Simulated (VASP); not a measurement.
# SnI2 (Fm-3m) in VASP: settings compared

The runs below take SnI2 through single point, with r2SCAN, HSE06.

Program: VASP 6.6.1. These are calculated values, not measurements. Logs are shortened: lines on timing, memory, paths and dates and some standing lists are left out, and cuts for length are marked.

**1. The cell of the first run**

It takes space group Fm-3m (No. 225, cubic). Conventional cell: a = 7.829 Å, b = 7.829 Å, c = 7.829 Å, α = 90.00°, β = 90.00°, γ = 90.00°. Within 4.5 Å of Sn (site symmetry m-3m) lie 8 I at 3.39 Å. Within 4.5 Å of I (site symmetry -43m) lie 4 Sn at 3.39 Å and 6 I at 3.91 Å.

**2. Single point, r2SCAN**

Contents of POSCAR:

```
SnI2
1.0
    0.0000000000      3.9144023984      3.9144023984
    3.9144023984      0.0000000000      3.9144023984
    3.9144023984      3.9144023984      0.0000000000
Sn I
1 2
Direct
    0.0000000000      0.0000000000      0.0000000000
    0.2500000000      0.2500000000      0.2500000000
    0.7500000000      0.7500000000      0.7500000000
```

Contents of INCAR.step1:

```
PREC = Accurate
ENCUT = 520
ISMEAR = 0
SIGMA = 0.01
LREAL = F
LASPH = T
NELM = 100
NBANDS = 21
GGA = PE
ALGO = Normal
EDIFF = 1E-4
LWAVE = T
LCHARG = F
```

Contents of INCAR.step2:

```
PREC = Accurate
ENCUT = 520
EDIFF = 1E-6
ISMEAR = 0
SIGMA = 0.01
LREAL = F
LASPH = T
NELM = 100
ALGO = Normal
ISIF = 2
LWAVE = F
LCHARG = T
METAGGA = R2SCAN
LMIXTAU = T
LELF = T
LVHAR = T
NBANDS = 21
ISTART = 1
```

Contents of KPOINTS:

```
regular mesh
0
Gamma
  4 4 4
```

Potentials or basis: VASP PAW PBE potentials, release 64 (Sn_d, I).

Run with:

```console
cat potpaw_PBE.64/Sn_d/POTCAR potpaw_PBE.64/I/POTCAR > POTCAR
cp INCAR.step1 INCAR
mpirun -np 1 vasp_std > vasp.out
cp INCAR.step2 INCAR
mpirun -np 1 vasp_std > vasp.out
```

OUTCAR:

```text
PREC = Accurate
   ENCUT = 520
   EDIFF = 1E-6
   ISMEAR = 0
   LREAL = F
   LASPH = T
   NELM = 100
   ISIF = 2
   METAGGA = R2SCAN
   ISTART = 1

 ion  position               nearest neighbor table
   1  0.000  0.000  0.000-   3 3.39   3 3.39   3 3.39   2 3.39   3 3.39   2 3.39   2 3.39   2 3.39

   2  0.250  0.250  0.250-   1 3.39   1 3.39   1 3.39   1 3.39
   3  0.750  0.750  0.750-   1 3.39   1 3.39   1 3.39   1 3.39

  LATTYP: Found a face centered cubic cell.
 ALAT       =     7.8288047968

  Lattice vectors:

 A1 = (   0.0000000000,   3.9144023984,   3.9144023984)
 A2 = (   3.9144023984,   0.0000000000,   3.9144023984)
 A3 = (   3.9144023984,   3.9144023984,   0.0000000000)

Analysis of symmetry for initial positions (statically):
=====================================================================
 Subroutine PRICEL returns:
 Original cell was already a primitive cell.

 Routine SETGRP: Setting up the symmetry group for a
 face centered cubic supercell.

 Subroutine GETGRP returns: Found 48 space group operations
 (whereof 48 operations were pure point group operations)
 out of a pool of 48 trial point group operations.

The static configuration has the point symmetry O_h .

Analysis of symmetry for dynamics (positions and initial velocities):
=====================================================================
 Subroutine PRICEL returns:
 Original cell was already a primitive cell.

 Routine SETGRP: Setting up the symmetry group for a
 face centered cubic supercell.

 Subroutine GETGRP returns: Found 48 space group operations
 (whereof 48 operations were pure point group operations)
 out of a pool of 48 trial point group operations.

The dynamic configuration has the point symmetry O_h .

 Subroutine INISYM returns: Found 48 space group operations
 (whereof 48 operations are pure point group operations),
 and found     1 'primitive' translations

----------------------------------------------------------------------------------------

                                     Primitive cell

  volume of cell :     119.9572

  direct lattice vectors                    reciprocal lattice vectors
     0.000000000  3.914402398  3.914402398    -0.127733419  0.127733419  0.127733419
     3.914402398  0.000000000  3.914402398     0.127733419 -0.127733419  0.127733419
     3.914402398  3.914402398  0.000000000     0.127733419  0.127733419 -0.127733419

  length of vectors
     5.535800960  5.535800960  5.535800960     0.221240771  0.221240771  0.221240771

  position of ions in fractional coordinates (direct lattice)
     0.000000000  0.000000000  0.000000000
     0.250000000  0.250000000  0.250000000
     0.750000000  0.750000000  0.750000000

  ion indices of the primitive-cell ions
   primitive index   ion index
                 1           1
                 2           2
                 3           3

----------------------------------------------------------------------------------------

 KPOINTS: regular mesh

Automatic generation of k-mesh.
 Grid dimensions read from file:
 generate k-points for:    4    4    4

 Generating k-lattice:

  Cartesian coordinates                     Fractional coordinates (reciprocal lattice)
    -0.031933355  0.031933355  0.031933355     0.250000000  0.000000000  0.000000000
     0.031933355 -0.031933355  0.031933355     0.000000000  0.250000000  0.000000000
     0.031933355  0.031933355 -0.031933355     0.000000000  0.000000000  0.250000000

  Length of vectors
     0.055310193  0.055310193  0.055310193

  Shift w.r.t. Gamma in fractional coordinates (k-lattice)
     0.000000000  0.000000000  0.000000000

 Subroutine IBZKPT returns following result:
 ===========================================

 Found      8 irreducible k-points:

 Following reciprocal coordinates:
            Coordinates               Weight
  0.000000  0.000000  0.000000      1.000000
  0.250000  0.000000  0.000000      8.000000
  0.500000  0.000000  0.000000      4.000000
  0.250000  0.250000  0.000000      6.000000
  0.500000  0.250000  0.000000     24.000000
 -0.250000  0.250000  0.000000     12.000000
  0.500000  0.500000  0.000000      3.000000
 -0.250000  0.500000  0.250000      6.000000
   k-points           NKPTS =      8   k-points in BZ     NKDIM =      8   number of bands    NBANDS=     21
   number of dos      NEDOS =    301   number of ions     NIONS =      3
   total plane-waves  NPLWV =  74088
   dimension x,y,z NGX =    42 NGY =   42 NGZ =   42
   dimension x,y,z NGXF=    84 NGYF=   84 NGZF=   84
   ions per type =               1   2
   NGX,Y,Z   is equivalent  to a cutoff of  12.61, 12.61, 12.61 a.u.
   NGXF,Y,Z  is equivalent  to a cutoff of  25.23, 25.23, 25.23 a.u.
 SYSTEM =  unknown system
   PREC   = accura    normal or accurate (medium, high low for compatibility)
   ISTART =      1    job   : 0-new  1-cont  2-samecut
   ICHARG =      0    charge: 1-file 2-atom 10-const
   ISPIN  =      1    spin polarized calculation?
   LNONCOLLINEAR =      F non collinear calculations
   LSORBIT =      F    spin-orbit coupling
   LASPH  =      T    aspherical Exc in radial PAW
   ENCUT  =  520.0 eV  38.22 Ry    6.18 a.u.  10.29 10.29 10.29*2*pi/ulx,y,z
   NELM   =    100;   NELMIN=  2; NELMDL=  0     # of ELM steps
   EDIFF  = 0.1E-05   stopping-criterion for ELM
   LREAL  =      F    real-space projection
   EDIFFG = 0.1E-04   stopping-criterion for IOM
   NSW    =      0    number of steps for IOM
   IBRION =     -1    ionic relax: 0-MD 1-quasi-New 2-CG
   NFREE  =      0    steps in history (QN), initial steepest desc. (CG)
   ISIF   =      2    stress and relaxation
   ISYM   =      2    0-nonsym 1-usesym 2-fastsym
   POTIM  = 0.5000    time-step for ionic-motion
   TEBEG  =    0.0;   TEEND  =   0.0 temperature during run
   PSTRESS=    0.0 pullay stress
   NELECT =      28.0000    total number of electrons
   NUPDOWN=      -1.0000    fix difference up-down
   EMIN   =  10.00;   EMAX   =-10.00  energy-range for DOS
   EFERMI =   0.00;   METHOD = LEGACY
   ISMEAR =     0;   SIGMA  =   0.01  broadening in eV -4-tet -1-fermi 0-gaus
   EFERMI_NEDOS =   21; number of points for ismear=-14 and -15
   IALGO  =     38    algorithm
   IMIX   =      4    mixing-type and parameters
     AMIX     =   0.40;   BMIX     =  1.00
     AMIX_MAG =   1.60;   BMIX_MAG =  1.00
  volume/ion in A,a.u.               =      39.99       269.84
  Fermi-wavevector in a.u.,A,eV,Ry     =   1.007980  1.904807 13.823849  1.016024
  Thomas-Fermi vector in A             =   2.140819
   LORBIT       =      0    0 simple, 1 ext, 2 COOP (PROOUT), +10 PAW based schemes
   METAGGA = R2SCAN    functional components
   LHFCALC =     F    Hartree Fock is set to
   AEXX    =    0.0000 exact exchange contribution
   IVDW    =     0    specifies the selected vdW correction
   LEPSILON=     F    determine dielectric tensor
   LRPA    =     F    only Hartree local field effects (RPA)
 non-spin polarized calculation
 Gauss-broadening in eV      SIGMA  =   0.01
  energy-cutoff  :      520.00
  volume of cell :      119.96
 maximum number of plane-waves:      3250
 NGX is ok and might be reduce to    42
   NGX = 21   NGY = 21   NGZ = 21

 number of electron      28.0000007 magnetization

 Free energy of the ion-electron system (eV)
  ---------------------------------------------------
  ext. energy  EPLUGINS =         0.00000000
  ---------------------------------------------------
  free energy    TOTEN  =       -74.96540795 eV

  energy without entropy =      -74.96540795  energy(sigma->0) =      -74.96540795

 E-fermi :   3.1482     XC(G=0):  -8.7120

 val. band max:        3.0385478379   @ k =   0.5000   0.5000   0.0000
 cond. band min:       4.7934819319   @ k =   0.2500   0.2500   0.0000
 fundamental gap:      1.7549340940
 Fermi energy:         3.1482108098

 k-point     1 :       0.0000    0.0000    0.0000
  band No.  band energies     occupation
      1     -18.9449      2.00000
      2     -18.9449      2.00000
      3     -18.9449      2.00000
      4     -18.9447      2.00000
      5     -18.9447      2.00000
      6      -9.7681      2.00000
[... 13 lines left out ...]
     20       9.3444      0.00000
     21      13.6939      0.00000

 k-point     2 :       0.2500    0.0000    0.0000
  band No.  band energies     occupation
      1     -18.9454      2.00000
      2     -18.9449      2.00000
      3     -18.9449      2.00000
      4     -18.9445      2.00000
      5     -18.9444      2.00000
      6      -9.5523      2.00000
[... 13 lines left out ...]
     20      10.1857      0.00000
     21      12.0558      0.00000

 k-point     3 :       0.5000    0.0000    0.0000
  band No.  band energies     occupation
      1     -18.9459      2.00000
      2     -18.9450      2.00000
      3     -18.9449      2.00000
      4     -18.9441      2.00000
      5     -18.9440      2.00000
      6      -9.0541      2.00000
[... 13 lines left out ...]
     20      10.4545      0.00000
     21      12.6669      0.00000

 k-point     4 :       0.2500    0.2500    0.0000
  band No.  band energies     occupation
      1     -18.9459      2.00000
      2     -18.9449      2.00000
      3     -18.9446      2.00000
      4     -18.9443      2.00000
      5     -18.9443      2.00000
      6      -9.5033      2.00000
[... 13 lines left out ...]
     20      10.6909      0.00000
     21      12.0932      0.00000

 k-point     5 :       0.5000    0.2500    0.0000
  band No.  band energies     occupation
      1     -18.9460      2.00000
      2     -18.9449      2.00000
      3     -18.9447      2.00000
      4     -18.9444      2.00000
      5     -18.9440      2.00000
      6      -9.1623      2.00000
[... 13 lines left out ...]
     20      11.5878      0.00000
     21      11.6214      0.00000

 k-point     6 :      -0.2500    0.2500    0.0000
  band No.  band energies     occupation
      1     -18.9454      2.00000
      2     -18.9451      2.00000
      3     -18.9447      2.00000
      4     -18.9445      2.00000
      5     -18.9443      2.00000
      6      -9.2594      2.00000
[... 13 lines left out ...]
     20      11.2863      0.00000
     21      12.5947      0.00000

 k-point     7 :       0.5000    0.5000    0.0000
  band No.  band energies     occupation
      1     -18.9469      2.00000
      2     -18.9450      2.00000
      3     -18.9445      2.00000
      4     -18.9438      2.00000
      5     -18.9438      2.00000
      6      -9.1857      2.00000
[... 13 lines left out ...]
     20      10.9973      0.00000
     21      12.6671      0.00000

 k-point     8 :      -0.2500    0.5000    0.2500
  band No.  band energies     occupation
      1     -18.9453      2.00000
      2     -18.9453      2.00000
      3     -18.9449      2.00000
      4     -18.9446      2.00000
      5     -18.9438      2.00000
      6      -8.9741      2.00000
[... 13 lines left out ...]
     20      11.1702      0.00000
     21      11.4170      0.00000

------------------------ aborting loop because EDIFF is reached ----------------------------------------

  FORCE on cell =-STRESS in cart. coord.  units (eV):
  Direction    XX          YY          ZZ          XY          YZ          ZX
  --------------------------------------------------------------------------------------
  -------------------------------------------------------------------------------------
  Total       -0.0040949     -0.0040949     -0.0040949     -0.0000000      0.0000000      0.0000000
  in kB       -0.0546931     -0.0546931     -0.0546931     -0.0000000      0.0000000      0.0000000
  external PRESSURE =      -0.0546931 kB  Pullay stress =       0.0000000 kB

 VOLUME and BASIS-vectors are now :
 -----------------------------------------------------------------------------
  energy-cutoff  :      520.00
  volume of cell :      119.96
      direct lattice vectors                 reciprocal lattice vectors
     0.000000000  3.914402398  3.914402398    -0.127733419  0.127733419  0.127733419
     3.914402398  0.000000000  3.914402398     0.127733419 -0.127733419  0.127733419
     3.914402398  3.914402398  0.000000000     0.127733419  0.127733419 -0.127733419

 POSITION                                       TOTAL-FORCE (eV/Angst)
 -----------------------------------------------------------------------------------
      0.00000      0.00000      0.00000         0.000000      0.000000      0.000000
      1.95720      1.95720      1.95720        -0.000000     -0.000000     -0.000000
      5.87160      5.87160      5.87160         0.000000      0.000000      0.000000
 -----------------------------------------------------------------------------------
    total drift:                               -0.000000      0.000000      0.000000

  FREE ENERGIE OF THE ION-ELECTRON SYSTEM (eV)
  ---------------------------------------------------
  free  energy   TOTEN  =       -74.9654079456 eV

  energy  without entropy=      -74.9654079456  energy(sigma->0) =      -74.96540795
```

It took 4.1 min on 1 thread of AMD EPYC, shared host; peak memory 0.25 GiB.

What came out:

```yaml
Free_energy: -74.9654 eV
Pressure: 0.0 GPa
Band_gap_on_the_k_mesh: 1.75 eV, indirect (least direct gap 2.11 eV)
```

Caveat: the PAW data sets were made with another functional, which shifts forces and pressure a little; spin-orbit coupling is left out, which moves the levels of the heavy elements. A k mesh can miss the band edges.

(Continued in part 2 of 2.)
